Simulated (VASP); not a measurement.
Here is a VASP 6.6.1 calculation.

File INCAR:

```
SYSTEM = CrInF2
ALGO = Normal ; EDIFF = 1E-6
ENCUT = 500 ; GGA = RP
ISIF = 2 ; ISMEAR = -1
ISPIN = 2 ; IVDW = 13
LASPH = .TRUE. ; LCHARG = .TRUE.
LDAU = .TRUE. ; LDAUJ = 1 0 0
LDAUL = 2 -1 -1 ; LDAUPRINT = 1
LDAUTYPE = 1 ; LDAUU = 3.5 0 0
LELF = .TRUE. ; LMAXMIX = 4
LORBIT = 11 ; LREAL = .FALSE.
LVHAR = .TRUE. ; LWAVE = .FALSE.
MAGMOM = 3 -3 0 0 0 0 0 0 ; NBANDS = 37
NELM = 120 ; PREC = Accurate
SIGMA = 0.1
```

KPOINTS

```
k-points
0
G
  9 9 2
  0 0 0
```

The input POSCAR:

```
CrInF2
1.0
    3.1411880000      0.0013200000      0.0066640000
    0.0013200000      3.0546270000      0.0360000000
    0.0279780000      0.1511440000     12.9745640000
Cr In F
2 2 4
Direct
    0.0000000000      0.0000000000      0.0000000000
    0.0000000000      0.0000000000      0.5000000000
    0.0000000000      0.0000000000      0.2500000000
    0.0000000000      0.0000000000      0.7500000000
    0.5000000000      0.5000000000      0.1179315800
    0.5000000000      0.5000000000      0.6179315800
    0.5000000000      0.5000000000      0.3820684200
    0.5000000000      0.5000000000      0.8820684200
```

Potentials or basis: VASP PAW PBE potentials, release 64 (Cr, In, F).

The run is started by

```sh
$ cat potpaw_PBE.64/Cr/POTCAR potpaw_PBE.64/In/POTCAR potpaw_PBE.64/F/POTCAR > POTCAR
$ mpirun -np 1 vasp_std > vasp.out
```

Question: Predict the band gap on the k mesh.

Answer: None (metal or under the smearing width).

Question: Estimate the dispersion energy per atom.

Answer: -0.519 eV.

Question: What does it give for the largest force?

Answer: 0.750 eV/Å.

Stress tensor (GPa, compression positive):
```
-0.01  0.00  0.01
 0.00  1.44  0.07
 0.01  0.07 -1.89
```

Caveat: the PAW data sets were made with another functional, which shifts forces and pressure a little; pairwise dispersion overbinds metals, which lowers pressure and volume. The state reached can hang on the start; a lower one may exist.

Cost: the RPBE+D4+U single point behind this (8 atoms in its input) took 11 min on one MPI rank of Intel Xeon Platinum 8488C (Sapphire Rapids). The host was shared with other jobs.
